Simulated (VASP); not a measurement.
A convergence study with VASP on MnAs (NiAs type): one setting is varied, all else stays as given below, so the limit is that of these other settings.

```xyz
4
Lattice="1.8600 -3.2216 0.0000 1.8600 3.2216 0.0000 0.0000 0.0000 5.7000" Properties=species:S:1:pos:R:3 pbc="T T T"
Mn     0.0000     0.0000     2.8500
Mn     0.0000     0.0000     0.0000
As     1.8600     1.0739     1.4250
As     1.8600    -1.0739     4.2750
```
Starting moments (μB, in the order of the record's atoms Mn Mn As As): 3.6 3.6 0.0 0.0.

All values below come from PBE GGA, VASP's PBE PAW potentials (set 64) (plane waves; VASP 6.6.1). The tightest run used: 550 eV cut-off, 19×19×10 Γ-centred mesh, first-order Methfessel-Paxton smearing of 0.10 eV, potentials Mn_pv As.

The moments were started parallel, and other spin orders were not tried in this run.

```json
[
 {"setting": "1×1×1 mesh", "E (eV/atom)": "-4.5549", "pressure (GPa)": "-11.00", "moment (μB)": "4.635", "irreducible k-points": "1"},
 {"setting": "2×2×1 mesh", "E (eV/atom)": "-7.1214", "pressure (GPa)": "-5.71", "moment (μB)": "6.500", "irreducible k-points": "2"},
 {"setting": "3×3×2 mesh", "E (eV/atom)": "-7.0323", "pressure (GPa)": "-5.66", "moment (μB)": "6.017", "irreducible k-points": "6"},
 {"setting": "4×4×2 mesh", "E (eV/atom)": "-7.0569", "pressure (GPa)": "-6.51", "moment (μB)": "5.812", "irreducible k-points": "8"},
 {"setting": "5×5×3 mesh", "E (eV/atom)": "-7.0469", "pressure (GPa)": "-2.86", "moment (μB)": "6.558", "irreducible k-points": "10"},
 {"setting": "6×6×3 mesh", "E (eV/atom)": "-7.0389", "pressure (GPa)": "-3.53", "moment (μB)": "6.326", "irreducible k-points": "14"}
]
```

Question: These are the cheaper rows. Estimate the results at 19×19×10 mesh, and how far the last row shown lies from them.

Answer: 
| quantity | tightest run | last row shown is off by |
|---|---|---|
| E (eV/atom) | -7.0536 | 0.0147 |
| pressure (GPa) | -3.80 | 0.27 |
| moment (μB) | 6.304 | 0.022 |

The compound is MnAs in the NiAs type structure. The cell was not relaxed at this level.
